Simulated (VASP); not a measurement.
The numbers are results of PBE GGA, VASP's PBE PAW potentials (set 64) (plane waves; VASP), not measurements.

Input for VASP

POSCAR:
```
K2S
1
    0.0000000000     3.7297298228     3.7297298228
    3.7297298228     0.0000000000     3.7297298228
    3.7297298228     3.7297298228    -0.0000000000
K S
2 1
Direct
  0.2500000000   0.2500000000   0.2500000000
  0.7634057968   0.7634057968   0.7365942032
  0.0000000000   0.0000000000   1.0000000000
```

**INCAR**
```
# general
SYSTEM = K2S
PREC   = Accurate
ENCUT  = 480
LREAL  = F
LASPH  = T

# electronic loop
EDIFF  = 1E-7
NELM   = 100
ALGO   = Normal

# smearing
ISMEAR = 0
SIGMA  = 0.05

# functional
GGA    = PE

# ions
ISIF   = 2

# output
LWAVE  = F
LCHARG = F
```

File KPOINTS:
```
Automatic mesh
0
Gamma
6 6 6
0 0 0
```

POTCAR, in this order: K_sv S (PBE.64 set). Program: vasp_std.

Q: Estimate the energy per atom (σ→0), largest force.

A: 
```
Item                            Value
---------------------  --------------
energy per atom (σ→0)  -3.138 eV/atom
largest force              0.162 eV/Å
```

File OSZICAR:
```
...
DAV:   9    -0.940667393901E+01    0.59835E-02   -0.69853E-02  2000   0.906E-01    0.516E-01
DAV:  10    -0.941203764887E+01   -0.53637E-02   -0.79042E-03  1504   0.409E-01    0.984E-02
DAV:  11    -0.941228724565E+01   -0.24960E-03   -0.26743E-03  1992   0.184E-01    0.380E-02
DAV:  12    -0.941254836508E+01   -0.26112E-03   -0.91536E-04  1536   0.114E-01    0.539E-02
DAV:  13    -0.941254023392E+01    0.81312E-05   -0.10121E-04  2272   0.327E-02    0.168E-02
DAV:  14    -0.941254020222E+01    0.31702E-07   -0.50290E-06  1728   0.890E-03    0.594E-03
DAV:  15    -0.941254025495E+01   -0.52729E-07   -0.46484E-07  1568   0.358E-03
   1 F= -.94125403E+01 E0= -.94125403E+01  d E =-.189284E-10
```

The compound is K2S in the antifluorite structure. This cell was strained or had an atom moved on purpose.
